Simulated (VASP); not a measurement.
A 71-atom supercell of AlN (wurtzite) holds N vacancy in charge state +2. It is relaxed twice, with the total moment held at 1 and at 3 μB. The numbers are results of PBE GGA, VASP's PBE PAW potentials (set 64) (plane waves; VASP), not measurements. Numerical set-up: PREC = Normal, LREAL = Auto, ISYM = 0, NELECT = 281.0, EDIFF = 1E-5, 400 eV cut-off, 1×1×1 Γ-centred mesh, Gaussian smearing of 0.050 eV, potentials Al N.

The cell is charged, with a uniform compensating background. The supercell is sampled at Γ alone, which is coarse: total energies, pressure and levels can be off, energies of defects by several tenths of an eV.

### Question
Which spin state lies lower, and by how much?

### Answer
The state with 1 μB lies lower, by 3.71 eV.

The cell is a supercell with a defect, built from AlN (wurtzite).
